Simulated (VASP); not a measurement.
# Mg8AsS6 (a cell with a defect) in VASP: settings compared

Aim: see how the results for Mg8AsS6 (a cell with a defect) move with the level of theory and the settings. Levels: PBEsol, RPBE, PBE. Tasks: single point.

All numbers are computed with VASP 6.6.1; they aren't measurements. Logs are shortened: lines on timing, memory, paths and dates and some standing lists are left out, and cuts for length are marked.

### 1 The cell of the first run

The cell holds a defect, 15 atoms: a = 10.364 Å, b = 5.182 Å, c = 5.182 Å, α = 90.00°, β = 90.00°, γ = 90.00°.

### 2 Single point, PBEsol

File INCAR:

```
ALGO = Normal
EDIFF = 1E-6
ENCUT = 520
GGA = PS
ISIF = 2
ISMEAR = 1
LASPH = T
LCHARG = F
LREAL = Auto
LWAVE = F
NBANDS = 42
NELECT = 56.0
NELM = 60
PREC = Accurate
SIGMA = 0.05
```

File KPOINTS:

```
k-points
0
Gamma
  1 1 2
```

File POSCAR:

```
Mg8AsS6
1.0
   10.3639610000      0.0000000000      0.0000000000
    0.0000000000      5.1819800000      0.0000000000
    0.0000000000      0.0000000000      5.1819800000
S As Mg
6 1 8
Direct
    0.7515210000      0.9957020000      0.0069670000
    0.0059260000      0.5000260000      0.0066720000
    0.9788780000      0.0118540000      0.4751670000
    0.5032980000      0.0132810000      0.5458620000
    0.2467730000      0.5432910000      0.4941050000
    0.7375170000      0.5032110000      0.5306720000
    0.5072410000      0.4762010000      0.0020890000
    0.9973660000      0.0048900000      0.9900040000
    0.5139140000      0.9670660000      0.9863780000
    0.2680030000      0.5082130000      0.0120570000
    0.7661080000      0.4981620000      0.9980980000
    0.2445370000      0.0138810000      0.5125970000
    0.7626380000      0.0108220000      0.5137970000
    0.9838630000      0.4953390000      0.5034290000
    0.4953350000      0.5250870000      0.4973570000
```

Potentials or basis: VASP PAW PBE potentials, release 64 (S, As, Mg).

On the command line:

```bash
> cat potpaw_PBE.64/S/POTCAR potpaw_PBE.64/As/POTCAR potpaw_PBE.64/Mg/POTCAR > POTCAR
> mpirun -np 1 vasp_std > vasp.out
```

OUTCAR:

```text
EDIFF = 1E-6
   ENCUT = 520
   GGA = PS
   ISIF = 2
   ISMEAR = 1
   LASPH = T
   LREAL = Auto
   NELECT = 56.0
   NELM = 60
   PREC = Accurate

 ion  position               nearest neighbor table
   1  0.752  0.996  0.007-   9 2.47   8 2.55  13 2.56  11 2.58  11 2.61  13 2.63
   2  0.006  0.500  0.007-  11 2.49   8 2.57  14 2.58  14 2.62   8 2.62  10 2.72
   3  0.979  0.012  0.475-  13 2.25  14 2.51   8 2.52   8 2.67  14 2.68  12 2.76
   4  0.503  0.013  0.546-   9 2.30  15 2.54  15 2.67  12 2.69  13 2.69   9 2.91
   5  0.247  0.543  0.494-  12 2.44  10 2.51  15 2.58  10 2.70  14 2.74  12 2.75
   6  0.738  0.503  0.531-  11 2.44  15 2.52  14 2.56  13 2.57  13 2.64  11 2.78
   7  0.507  0.476  0.002-  10 2.49   9 2.55  15 2.58  15 2.63   9 2.64  11 2.69
   8  0.997  0.005  0.990-   3 2.52   1 2.55   2 2.57   2 2.62   3 2.67  13 3.47  11 3.50  11 3.56
                            12 3.56  14 3.58  13 3.65  14 3.65
   9  0.514  0.967  0.986-   4 2.30   1 2.47   7 2.55   7 2.64   4 2.91  15 3.42  10 3.49  15 3.51
                            13 3.56  11 3.57
  10  0.268  0.508  0.012-   7 2.49   5 2.51   5 2.70   2 2.72  15 3.45   9 3.49  15 3.56  12 3.65
                            12 3.65
  11  0.766  0.498  0.998-   6 2.44   2 2.49   1 2.58   1 2.61   7 2.69   6 2.78  14 3.42  14 3.46
                             8 3.50   8 3.56  13 3.56   9 3.57  13 3.65
  12  0.245  0.014  0.513-   5 2.44   4 2.69   5 2.75   3 2.76   8 3.56  15 3.63  10 3.65  10 3.65

  13  0.763  0.011  0.514-   3 2.25   1 2.56   6 2.57   1 2.63   6 2.64   4 2.69  14 3.40   8 3.47
                            14 3.52  11 3.56   9 3.56   8 3.65  11 3.65
  14  0.984  0.495  0.503-   3 2.51   6 2.56   2 2.58   2 2.62   3 2.68   5 2.74  13 3.40  11 3.42
                            11 3.46  13 3.52   8 3.58   8 3.65
  15  0.495  0.525  0.497-   6 2.52   4 2.54   5 2.58   7 2.58   7 2.63   4 2.67   9 3.42  10 3.45
                             9 3.51  10 3.56  12 3.63

  LATTYP: Found a simple tetragonal cell.
 ALAT       =     5.1819800000
 C/A-ratio  =     2.0000001930

  Lattice vectors:

 A1 = (   0.0000000000,   5.1819800000,   0.0000000000)
 A2 = (   0.0000000000,   0.0000000000,   5.1819800000)
 A3 = (  10.3639610000,   0.0000000000,   0.0000000000)

Analysis of symmetry for initial positions (statically):
=====================================================================
 Subroutine PRICEL returns:
 Original cell was already a primitive cell.

 Routine SETGRP: Setting up the symmetry group for a
 simple tetragonal supercell.

 Subroutine GETGRP returns: Found  1 space group operations
 (whereof  1 operations were pure point group operations)
 out of a pool of 16 trial point group operations.

The static configuration has the point symmetry C_1 .

Analysis of symmetry for dynamics (positions and initial velocities):
=====================================================================
 Subroutine PRICEL returns:
 Original cell was already a primitive cell.

 Routine SETGRP: Setting up the symmetry group for a
 simple tetragonal supercell.

 Subroutine GETGRP returns: Found  1 space group operations
 (whereof  1 operations were pure point group operations)
 out of a pool of 16 trial point group operations.

The dynamic configuration has the point symmetry C_1 .

 Subroutine INISYM returns: Found  1 space group operations
 (whereof  1 operations are pure point group operations),
 and found     1 'primitive' translations

----------------------------------------------------------------------------------------

                                     Primitive cell

  volume of cell :     278.3026

  direct lattice vectors                    reciprocal lattice vectors
    10.363961000  0.000000000  0.000000000     0.096488206  0.000000000  0.000000000
     0.000000000  5.181980000  0.000000000     0.000000000  0.192976430  0.000000000
     0.000000000  0.000000000  5.181980000     0.000000000  0.000000000  0.192976430

  length of vectors
    10.363961000  5.181980000  5.181980000     0.096488206  0.192976430  0.192976430

  position of ions in fractional coordinates (direct lattice)
     0.751521000  0.995702000  0.006967000
     0.005926000  0.500026000  0.006672000
     0.978878000  0.011854000  0.475167000
     0.503298000  0.013281000  0.545862000
     0.246773000  0.543291000  0.494105000
     0.737517000  0.503211000  0.530672000
     0.507241000  0.476201000  0.002089000
     0.997366000  0.004890000  0.990004000
     0.513914000  0.967066000  0.986378000
[... 50 lines left out ...]
 ===========================================

 Found      2 irreducible k-points:

 Following reciprocal coordinates:
            Coordinates               Weight
  0.000000  0.000000  0.000000      1.000000
  0.000000  0.000000  0.500000      1.000000
   k-points           NKPTS =      2   k-points in BZ     NKDIM =      2   number of bands    NBANDS=     42
   number of dos      NEDOS =    301   number of ions     NIONS =     15
   total plane-waves  NPLWV = 128000
   dimension x,y,z NGX =    80 NGY =   40 NGZ =   40
   dimension x,y,z NGXF=   160 NGYF=   80 NGZF=   80
   ions per type =               6   1   8
   NGX,Y,Z   is equivalent  to a cutoff of  12.83, 12.83, 12.83 a.u.
   NGXF,Y,Z  is equivalent  to a cutoff of  25.67, 25.67, 25.67 a.u.
 SYSTEM =  unknown system
   PREC   = accura    normal or accurate (medium, high low for compatibility)
   ISTART =      0    job   : 0-new  1-cont  2-samecut
   ICHARG =      2    charge: 1-file 2-atom 10-const
   ISPIN  =      1    spin polarized calculation?
   LNONCOLLINEAR =      F non collinear calculations
   LSORBIT =      F    spin-orbit coupling
   LASPH  =      T    aspherical Exc in radial PAW
   ENCUT  =  520.0 eV  38.22 Ry    6.18 a.u.  19.27  9.64  9.64*2*pi/ulx,y,z
   NELM   =     60;   NELMIN=  2; NELMDL= -5     # of ELM steps
   EDIFF  = 0.1E-05   stopping-criterion for ELM
   LREAL  =      T    real-space projection
   EDIFFG = 0.1E-04   stopping-criterion for IOM
   NSW    =      0    number of steps for IOM
   IBRION =     -1    ionic relax: 0-MD 1-quasi-New 2-CG
   NFREE  =      0    steps in history (QN), initial steepest desc. (CG)
   ISIF   =      2    stress and relaxation
   ISYM   =      2    0-nonsym 1-usesym 2-fastsym
   POTIM  = 0.5000    time-step for ionic-motion
   TEBEG  =    0.0;   TEEND  =   0.0 temperature during run
   PSTRESS=    0.0 pullay stress
   NELECT =      56.0000    total number of electrons
   NUPDOWN=      -1.0000    fix difference up-down
   EMIN   =  10.00;   EMAX   =-10.00  energy-range for DOS
   EFERMI =   0.00;   METHOD = LEGACY
   ISMEAR =     1;   SIGMA  =   0.05  broadening in eV -4-tet -1-fermi 0-gaus
   EFERMI_NEDOS =   21; number of points for ismear=-14 and -15
   IALGO  =     38    algorithm
   IMIX   =      4    mixing-type and parameters
     AMIX     =   0.40;   BMIX     =  1.00
     AMIX_MAG =   1.60;   BMIX_MAG =  1.00
  volume/ion in A,a.u.               =      18.55       125.21
  Fermi-wavevector in a.u.,A,eV,Ry     =   0.959324  1.812859 12.521464  0.920302
  Thomas-Fermi vector in A             =   2.088509
   LORBIT       =      0    0 simple, 1 ext, 2 COOP (PROOUT), +10 PAW based schemes
   GGA     = PS    functional components
   LHFCALC =     F    Hartree Fock is set to
   AEXX    =    0.0000 exact exchange contribution
   IVDW    =     0    specifies the selected vdW correction
   LEPSILON=     F    determine dielectric tensor
   LRPA    =     F    only Hartree local field effects (RPA)
 non-spin polarized calculation
 Methfessel and Paxton  Order N= 1 SIGMA  =   0.05
  energy-cutoff  :      520.00
  volume of cell :      278.30
 maximum number of plane-waves:      7507
 NGX is ok and might be reduce to    80
   NGX = 39   NGY = 19   NGZ = 19

 number of electron      55.9999998 magnetization

 Free energy of the ion-electron system (eV)
  ---------------------------------------------------
  ext. energy  EPLUGINS =         0.00000000
  ---------------------------------------------------
  free energy    TOTEN  =       -64.77822417 eV

  energy without entropy =      -64.76897090  energy(sigma->0) =      -64.77513974

 E-fermi :   3.9231     XC(G=0):  -9.5087

 val. band max:        3.9053118211   @ k =   0.0000   0.0000   0.0000
 cond. band min:       3.9409868580   @ k =   0.0000   0.0000   0.0000
 fundamental gap:      0.0356750369
 Fermi energy:         3.9231483166

 k-point     1 :       0.0000    0.0000    0.0000
  band No.  band energies     occupation
      1      -9.4085      2.00000
      2      -8.6136      2.00000
      3      -8.5167      2.00000
      4      -8.0047      2.00000
      5      -7.7628      2.00000
      6      -7.5293      2.00000
[... 32 lines left out ...]
     39       8.4210      0.00000
     40       8.7540      0.00000

 k-point     2 :       0.0000    0.0000    0.5000
  band No.  band energies     occupation
      1      -8.9121      2.00000
      2      -8.5839      2.00000
      3      -8.4195      2.00000
      4      -8.2137      2.00000
      5      -7.9391      2.00000
      6      -7.6579      2.00000
[... 32 lines left out ...]
     39       9.2175      0.00000
     40       9.4635      0.00000
 [bands above 40 left out]

------------------------ aborting loop because EDIFF is reached ----------------------------------------

  FORCE on cell =-STRESS in cart. coord.  units (eV):
  Direction    XX          YY          ZZ          XY          YZ          ZX
  --------------------------------------------------------------------------------------
  -------------------------------------------------------------------------------------
  Total       -6.4320054      6.4742314     -5.8690195     -0.5003978     -1.2453000      1.2389497
  in kB      -37.0288093     37.2719029    -33.7877210     -2.8807709     -7.1691443      7.1325861
  external PRESSURE =     -11.1815425 kB  Pullay stress =       0.0000000 kB

 VOLUME and BASIS-vectors are now :
 -----------------------------------------------------------------------------
  energy-cutoff  :      520.00
  volume of cell :      278.30
      direct lattice vectors                 reciprocal lattice vectors
    10.363961000  0.000000000  0.000000000     0.096488206  0.000000000  0.000000000
     0.000000000  5.181980000  0.000000000     0.000000000  0.192976430  0.000000000
     0.000000000  0.000000000  5.181980000     0.000000000  0.000000000  0.192976430

 POSITION                                       TOTAL-FORCE (eV/Angst)
 -----------------------------------------------------------------------------------
      7.78873      5.15971      0.03610         0.344461      0.019880      0.142475
      0.06142      2.59112      0.03457         0.517052      0.091421     -0.174686
     10.14505      0.06143      2.46231         2.844323     -0.275071      0.311877
      5.21616      0.06882      2.82865        -0.914068      0.436549     -1.505770
      2.55755      2.81532      2.56044        -0.536562     -0.722831      0.453662
      7.64360      2.60763      2.74993         0.580573      0.168752     -0.577142
      5.25703      2.46766      0.01083         0.238180     -0.412448     -0.457783
     10.33666      0.02534      5.13018        -0.568232     -0.117849     -0.145933
      5.32618      5.01132      5.11139         0.219096      0.306748      1.389019
      2.77757      2.63355      0.06248        -0.852653      0.004170     -0.325375
      7.93991      2.58147      5.17212        -0.348419     -0.020424      0.607138
      2.53437      0.07193      2.65627         0.242158      0.449071      0.027790
      7.90395      0.05608      2.66249        -2.079517     -0.123880     -0.000017
     10.19672      2.56684      2.60876         0.206438      0.383798      0.029448
      5.13363      2.72099      2.57729         0.107170     -0.187884      0.225296
 -----------------------------------------------------------------------------------
    total drift:                                0.002327      0.000622      0.003908

  FREE ENERGIE OF THE ION-ELECTRON SYSTEM (eV)
  ---------------------------------------------------
  free  energy   TOTEN  =       -64.7782241678 eV

  energy  without entropy=      -64.7689708990  energy(sigma->0) =      -64.77513974
```

Run time: 45 s. Hardware: 1 thread of AMD EPYC 7R43 (Zen 3), shared host; peak memory 0.29 GiB.

What came out:

| Item | Value |
| --- | --- |
| Free energy | -64.7782 eV |
| Largest force | 2.875 eV/Å |

Forces on the atoms (eV/Å):
```
S    0.344  0.020  0.142
S    0.517  0.091 -0.175
S    2.844 -0.275  0.312
S   -0.914  0.437 -1.506
S   -0.537 -0.723  0.454
S    0.581  0.169 -0.577
As   0.238 -0.412 -0.458
Mg  -0.568 -0.118 -0.146
Mg   0.219  0.307  1.389
Mg  -0.853  0.004 -0.325
Mg  -0.348 -0.020  0.607
Mg   0.242  0.449  0.028
Mg  -2.080 -0.124  0.000
Mg   0.206  0.384  0.029
Mg   0.107 -0.188  0.225
```

Levels at points of the mesh, in eV from the Fermi level:
| k point | band 24 | band 25 | band 26 | band 27 | band 28 | band 29 | band 30 | band 31 | band 32 | band 33 |
| --- | --- | --- | --- | --- | --- | --- | --- | --- | --- | --- |
| (0.00, 0.00, 0.00) | -1.25 | -1.20 | -0.75 | -0.16 | -0.02 | 0.02 | 2.34 | 2.36 | 2.63 | 2.88 |
| (0.00, 0.00, 0.50) | -1.62 | -1.47 | -1.09 | -0.46 | -0.36 | 1.05 | 1.81 | 3.11 | 3.59 | 4.59 |

Caveat: the k points lie up to 1.21 Å⁻¹ apart; the cell carries a net charge on a neutralising background, which shifts energy and pressure; the cell is charged against a uniform background, so pressure and absolute levels hang on convention; the PAW data sets were made with another functional, which shifts forces and pressure a little.

### 3 Single point, PBEsol

File INCAR:

```
SYSTEM = Mg8AsS6
PREC = Accurate
ENCUT = 520
EDIFF = 1E-7
ISMEAR = -1
SIGMA = 0.05
LREAL = Auto
LASPH = .TRUE.
NELM = 80
ALGO = Normal
ISIF = 2
LWAVE = .FALSE.
LCHARG = .TRUE.
GGA = PS
LELF = .TRUE.
LVHAR = .TRUE.
NBANDS = 42
NELECT = 56.0
```

File KPOINTS:

```
Automatic mesh
0
Gamma
  2 2 2
  0.5 0.5 0.5
```

POSCAR is that of step 2.

Potentials or basis: VASP PAW PBE potentials, release 64 (S, As, Mg).

On the command line:

```bash
> cat potpaw_PBE.64/S/POTCAR potpaw_PBE.64/As/POTCAR potpaw_PBE.64/Mg/POTCAR > POTCAR
> mpirun -np 1 vasp_std > vasp.out
```

It took 90 s on 1 thread of AMD EPYC 7R43 (Zen 3), shared host; peak memory 0.29 GiB.

Results (log left out):

```
Free energy   : -65.5212 eV
Largest force : 3.107 eV/Å
```

Forces on the atoms (eV/Å):
```
S    0.616  0.035  0.237
S    1.041  0.105 -0.278
S    3.049 -0.266  0.535
S   -0.924  0.099 -1.690
S   -0.776 -0.680  0.415
S    1.025  0.150 -0.842
As  -0.732 -0.143  0.103
Mg  -0.829 -0.121 -0.135
Mg   0.128  0.311  1.239
Mg  -0.565  0.048 -0.256
Mg  -0.518 -0.016  0.547
Mg   0.502  0.425 -0.056
Mg  -2.249 -0.124 -0.019
Mg   0.028  0.373  0.016
Mg   0.204 -0.196  0.184
```

Levels at points of the mesh, in eV from the Fermi level:
```csv
k point,band 25,band 26,band 27,band 28,band 29,band 30,band 31,band 32
"(0.25, 0.25, 0.25)",-1.47,-1.22,-0.94,-0.20,0.13,1.88,2.65,2.82
```

Caveat: the k points lie up to 0.61 Å⁻¹ apart; the cell carries a net charge on a neutralising background, which shifts energy and pressure; the cell is charged against a uniform background, so pressure and absolute levels hang on convention; the PAW data sets were made with another functional, which shifts forces and pressure a little.

(Continued in part 2 of 2.)
